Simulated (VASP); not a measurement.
OSZICAR of a VASP run on NbN (relaxed from the rock salt structure, space group Fm-3m):

File OSZICAR:
```
...
DAV:   5    -0.358098910015E+02   -0.27986E+00   -0.20104E+00  2519   0.138E+01    0.564E+00
DAV:   6    -0.364401311113E+02   -0.63024E+00   -0.73132E-01  1629   0.108E+01    0.269E+00
DAV:   7    -0.362179979552E+02    0.22213E+00   -0.85718E-01  2306   0.100E+01    0.855E-01
DAV:   8    -0.361959291331E+02    0.22069E-01   -0.59225E-02  1827   0.303E+00    0.633E-01
DAV:   9    -0.361956901428E+02    0.23899E-03   -0.71355E-03  2206   0.816E-01    0.301E-01
DAV:  10    -0.361922393869E+02    0.34508E-02   -0.69625E-04  1847   0.357E-01    0.214E-01
DAV:  11    -0.361928712380E+02   -0.63185E-03   -0.38841E-03  1946   0.568E-01    0.511E-02
DAV:  12    -0.361930767649E+02   -0.20553E-03   -0.36654E-04  1552   0.242E-01    0.250E-02
DAV:  13    -0.361930761858E+02    0.57909E-06   -0.16997E-05  2184   0.437E-02    0.191E-02
DAV:  14    -0.361930812606E+02   -0.50749E-05   -0.56303E-06  1774   0.211E-02    0.892E-03
DAV:  15    -0.361930761988E+02    0.50618E-05   -0.20638E-06  1364   0.179E-02    0.384E-03
DAV:  16    -0.361930769391E+02   -0.74026E-06   -0.58662E-07   773   0.971E-03
   3 F= -.36193077E+02 E0= -.36192888E+02  d E =-.268058E+01
       N       E                     dE             d eps       ncg     rms          rms(c)
DAV:   1    -0.363338248969E+02   -0.14075E+00   -0.36746E+00  1571   0.291E+01    0.243E+00
DAV:   2    -0.362477386219E+02    0.86086E-01   -0.27382E-01  1822   0.771E+00    0.903E-01
DAV:   3    -0.362340102265E+02    0.13728E-01   -0.86518E-02  2454   0.371E+00    0.390E-01
DAV:   4    -0.362391711384E+02   -0.51609E-02   -0.59784E-03  1859   0.101E+00    0.238E-01
DAV:   5    -0.362401479359E+02   -0.97680E-03   -0.13782E-03  2454   0.328E-01    0.166E-01
DAV:   6    -0.362410795600E+02   -0.93162E-03   -0.27112E-03  2460   0.450E-01    0.872E-02
DAV:   7    -0.362409029413E+02    0.17662E-03   -0.42645E-04  1878   0.235E-01    0.570E-02
DAV:   8    -0.362409094169E+02   -0.64756E-05   -0.55586E-05  1943   0.804E-02    0.330E-02
DAV:   9    -0.362409098762E+02   -0.45931E-06   -0.92994E-05  2128   0.820E-02    0.327E-03
DAV:  10    -0.362409116266E+02   -0.17504E-05   -0.83641E-06  1786   0.388E-02    0.353E-03
DAV:  11    -0.362409118129E+02   -0.18629E-06   -0.26526E-07   764   0.603E-03
   4 F= -.36240912E+02 E0= -.36240727E+02  d E =-.272841E+01
       N       E                     dE             d eps       ncg     rms          rms(c)
DAV:   1    -0.363391453189E+02   -0.98234E-01   -0.33641E+00  1551   0.281E+01    0.237E+00
DAV:   2    -0.362616959251E+02    0.77449E-01   -0.25057E-01  1847   0.747E+00    0.875E-01
DAV:   3    -0.362490693698E+02    0.12627E-01   -0.80558E-02  2472   0.361E+00    0.384E-01
DAV:   4    -0.362539132921E+02   -0.48439E-02   -0.55228E-03  1869   0.976E-01    0.236E-01
DAV:   5    -0.362548213920E+02   -0.90810E-03   -0.12571E-03  2393   0.314E-01    0.162E-01
DAV:   6    -0.362556538047E+02   -0.83241E-03   -0.22381E-03  2468   0.427E-01    0.740E-02
DAV:   7    -0.362555143065E+02    0.13950E-03   -0.39997E-04  1863   0.236E-01    0.506E-02
DAV:   8    -0.362555205023E+02   -0.61958E-05   -0.47298E-05  1856   0.818E-02    0.282E-02
DAV:   9    -0.362555203045E+02    0.19780E-06   -0.61037E-05  2164   0.710E-02    0.239E-03
DAV:  10    -0.362555213884E+02   -0.10839E-05   -0.57577E-06  1704   0.338E-02    0.304E-03
DAV:  11    -0.362555215591E+02   -0.17077E-06   -0.20290E-07   751   0.641E-03
   5 F= -.36255522E+02 E0= -.36255339E+02  d E =-.274302E+01
       N       E                     dE             d eps       ncg     rms          rms(c)
DAV:   1    -0.362630397540E+02   -0.75184E-02   -0.36269E-01  1576   0.927E+00    0.748E-01
DAV:   2    -0.362548682242E+02    0.81715E-02   -0.28275E-02  1892   0.246E+00    0.292E-01
DAV:   3    -0.362536105016E+02    0.12577E-02   -0.87034E-03  2522   0.120E+00    0.118E-01
DAV:   4    -0.362540906900E+02   -0.48019E-03   -0.59959E-04  1851   0.314E-01    0.704E-02
DAV:   5    -0.362541732053E+02   -0.82515E-04   -0.12106E-04  2412   0.105E-01    0.506E-02
DAV:   6    -0.362542438283E+02   -0.70623E-04   -0.22307E-04  2468   0.134E-01    0.229E-02
DAV:   7    -0.362542293040E+02    0.14524E-04   -0.41968E-05  2006   0.794E-02    0.159E-02
DAV:   8    -0.362542306683E+02   -0.13643E-05   -0.42684E-06  1573   0.250E-02    0.937E-03
DAV:   9    -0.362542298585E+02    0.80987E-06   -0.59198E-06  1919   0.236E-02
   6 F= -.36254230E+02 E0= -.36254047E+02  d E =-.274173E+01
       N       E                     dE             d eps       ncg     rms          rms(c)
DAV:   1    -0.362544951454E+02   -0.26448E-03   -0.20164E-03  1561   0.691E-01    0.564E-02
DAV:   2    -0.362544485238E+02    0.46622E-04   -0.15298E-04  1895   0.181E-01    0.215E-02
DAV:   3    -0.362544415583E+02    0.69655E-05   -0.48291E-05  2581   0.898E-02    0.897E-03
DAV:   4    -0.362544447254E+02   -0.31671E-05   -0.31268E-06  1326   0.231E-02    0.546E-03
DAV:   5    -0.362544458047E+02   -0.10793E-05   -0.47767E-07   743   0.776E-03    0.399E-03
DAV:   6    -0.362544471799E+02   -0.13752E-05   -0.12360E-06  1232   0.102E-02    0.118E-03
DAV:   7    -0.362544472327E+02   -0.52829E-07   -0.52863E-07   743   0.101E-02
   7 F= -.36254447E+02 E0= -.36254264E+02  d E =-.217374E-03
       N       E                     dE             d eps       ncg     rms          rms(c)
DAV:   1    -0.362554180501E+02   -0.97087E-03   -0.18048E-02  1576   0.207E+00    0.169E-01
DAV:   2    -0.362550065714E+02    0.41148E-03   -0.13857E-03  1843   0.547E-01    0.643E-02
DAV:   3    -0.362549434603E+02    0.63111E-04   -0.42830E-04  2569   0.268E-01    0.269E-02
DAV:   4    -0.362549695391E+02   -0.26079E-04   -0.28806E-05  1836   0.683E-02    0.163E-02
DAV:   5    -0.362549757296E+02   -0.61905E-05   -0.61592E-06  2250   0.230E-02    0.115E-02
DAV:   6    -0.362549831021E+02   -0.73725E-05   -0.11617E-05  2427   0.304E-02    0.524E-03
DAV:   7    -0.362549826125E+02    0.48960E-06   -0.19628E-06  1297   0.174E-02
   8 F= -.36254983E+02 E0= -.36254800E+02  d E =-.752754E-03
       N       E                     dE             d eps       ncg     rms          rms(c)
DAV:   1    -0.362549936508E+02   -0.10549E-04   -0.10487E-05  1691   0.510E-02    0.478E-03
DAV:   2    -0.362549935790E+02    0.71812E-07   -0.12919E-06   792   0.145E-02
   9 F= -.36254994E+02 E0= -.36254811E+02  d E =-.109665E-04
       N       E                     dE             d eps       ncg     rms          rms(c)
DAV:   1    -0.362550288441E+02   -0.35193E-04   -0.98126E-05  1456   0.154E-01    0.133E-02
DAV:   2    -0.362550262577E+02    0.25864E-05   -0.88668E-06  1943   0.454E-02    0.503E-03
DAV:   3    -0.362550257234E+02    0.53433E-06   -0.21792E-06   961   0.211E-02
  10 F= -.36255026E+02 E0= -.36254843E+02  d E =-.431109E-04
       N       E                     dE             d eps       ncg     rms          rms(c)
DAV:   1    -0.362550980476E+02   -0.71790E-04   -0.39788E-04  1471   0.315E-01    0.240E-02
DAV:   2    -0.362550887821E+02    0.92655E-05   -0.29224E-05  1941   0.810E-02    0.924E-03
DAV:   3    -0.362550876421E+02    0.11400E-05   -0.10771E-05  2528   0.405E-02    0.456E-03
DAV:   4    -0.362550884060E+02   -0.76393E-06   -0.55177E-07   728   0.101E-02
  11 F= -.36255088E+02 E0= -.36254906E+02  d E =-.105793E-03
       N       E                     dE             d eps       ncg     rms          rms(c)
DAV:   1    -0.362552413700E+02   -0.15373E-03   -0.16381E-03  1586   0.623E-01    0.495E-02
DAV:   2    -0.362552031863E+02    0.38184E-04   -0.12621E-04  1823   0.167E-01    0.187E-02
DAV:   3    -0.362551982422E+02    0.49440E-05   -0.39906E-05  2640   0.802E-02    0.852E-03
DAV:   4    -0.362552008473E+02   -0.26051E-05   -0.25138E-06  1242   0.202E-02    0.531E-03
DAV:   5    -0.362552018694E+02   -0.10221E-05   -0.42068E-07   743   0.755E-03    0.401E-03
DAV:   6    -0.362552033413E+02   -0.14718E-05   -0.14331E-06  1377   0.970E-03    0.155E-03
DAV:   7    -0.362552033035E+02    0.37823E-07   -0.42377E-07   728   0.912E-03
  12 F= -.36255203E+02 E0= -.36255021E+02  d E =-.220691E-03
       N       E                     dE             d eps       ncg     rms          rms(c)
DAV:   1    -0.362555398228E+02   -0.33648E-03   -0.65549E-03  1576   0.125E+00    0.102E-01
DAV:   2    -0.362553902328E+02    0.14959E-03   -0.50467E-04  1864   0.330E-01    0.388E-02
DAV:   3    -0.362553673484E+02    0.22884E-04   -0.15611E-04  2587   0.162E-01    0.163E-02
DAV:   4    -0.362553772699E+02   -0.99215E-05   -0.10514E-05  1744   0.413E-02    0.990E-03
DAV:   5    -0.362553799137E+02   -0.26437E-05   -0.20958E-06  1451   0.139E-02    0.696E-03
DAV:   6    -0.362553832938E+02   -0.33801E-05   -0.44964E-06  2082   0.180E-02    0.284E-03
DAV:   7    -0.362553832264E+02    0.67377E-07   -0.58641E-07   858   0.108E-02
  13 F= -.36255383E+02 E0= -.36255201E+02  d E =-.400614E-03
       N       E                     dE             d eps       ncg     rms          rms(c)
DAV:   1    -0.362561836444E+02   -0.80035E-03   -0.26291E-02  1576   0.250E+00    0.204E-01
DAV:   2    -0.362555868470E+02    0.59680E-03   -0.20303E-03  1863   0.662E-01    0.779E-02
DAV:   3    -0.362554943866E+02    0.92460E-04   -0.63054E-04  2629   0.325E-01    0.330E-02
DAV:   4    -0.362555329693E+02   -0.38583E-04   -0.41108E-05  1846   0.816E-02    0.200E-02
DAV:   5    -0.362555417025E+02   -0.87332E-05   -0.90572E-06  2337   0.277E-02    0.140E-02
DAV:   6    -0.362555516208E+02   -0.99183E-05   -0.16663E-05  2464   0.369E-02    0.627E-03
DAV:   7    -0.362555508551E+02    0.76561E-06   -0.30655E-06  1503   0.216E-02
  14 F= -.36255551E+02 E0= -.36255369E+02  d E =-.568243E-03
```

Question: Which electronic solver shows in the log?

Answer: It is blocked Davidson (ALGO = Normal, or the opening steps of other solvers). The INCAR had ALGO = Normal.

Question: Can the final energy be trusted as converged?

Answer: The calculation finished and met its thresholds. It stopped with EDIFF = 1E-6, NELM = 100, NSW = 60 and EDIFFG = -0.01 after 14 ionic steps (r2SCAN meta-GGA, plane waves, VASP's PBE PAW potentials (set 64)). Energy and stress use the plane-wave basis of the starting cell.

The structure was generated: NbN was put into the rock salt type (Fm-3m), which need not be its known phase. This run relaxes it. Symmetry was kept, so distortions that lower it aren't found. VASP warned that the highest band is occupied, so more bands are needed.
